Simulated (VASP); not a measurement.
Runs of VASP 6.6.1 on IrC. All rows change the cell; the cell of one of them follows. Symmetry: F-43m, No. 216, cubic system. The conventional cell has a = 4.620 Å, b = 4.620 Å, c = 4.620 Å, α = 90.00°, β = 90.00°, γ = 90.00°. Ir (site symmetry -43m) is surrounded by 4 C at 2.00 Å. Around C (site symmetry -43m) lie 4 Ir at 2.00 Å. The cell was built by a generator and needn't be a form met in nature.

| task | cell | k mesh | cutoff (eV) | k mesh for the DOS | occupations for the DOS | mesh quality | gap on the mesh (eV) | pressure (GPa) | relaxed volume (Å³/atom) |
| --- | --- | --- | --- | --- | --- | --- | --- | --- | --- |
| single point | species swapped into the SiGe type (F-43m, No. 216) | 6 × 6 × 6 | 520 | - | - | coarse | none | 2.1 | - |
| relaxation of cell and atoms | relaxed from: species swapped into the SiGe type (F-43m, No. 216) | 20 × 20 × 20 | 600 | - | - | not flagged | none | 0.0 | 12.42 |
| single point | species swapped into the SiGe type (F-43m, No. 216) | 6 × 6 × 6 | 520 | - | - | not flagged | none | -40.6 | - |
| relaxation of cell and atoms | relaxed from: species swapped into the SiGe type (F-43m, No. 216) | 6 × 6 × 6 | 600 | - | - | not flagged | none | 0.1 | (a) |
| single point | species swapped into the SiGe type (F-43m, No. 216) | 20 × 20 × 20 | 520 | - | - | not flagged | none | 2.0 | - |

Alike in all rows: level PBE; potentials or basis VASP PAW PBE potentials, release 64 (Ir, C); no spin polarisation; smearing gaussian 0.1 eV.

Task: Fill in the values left out.

Result: (a) 12.40.

Caveats: some runs use coarse meshes; the pressure on the cell as given is tens of GPa (some runs); the volume moved by over 15 % at a fixed basis, so the end points are rough (some runs).

A k mesh can miss the band edges, and the runs leave out spin-orbit coupling on Ir.

A gap of «none» marks a metal or a gap under the smearing width.

Wall-clock times with 2 atoms in the input: PBE single point (3 runs), 3.4 to 20 s each; PBE cell relaxation (2 runs), 22 to 81 s each. They ran on one MPI rank of Intel Xeon 6975P-C (Granite Rapids). Launch command: `mpirun -np 1 vasp_std > vasp.out`. The times give a sense of scale, and aren't a controlled comparison. The hosts were shared, so the times are rough.
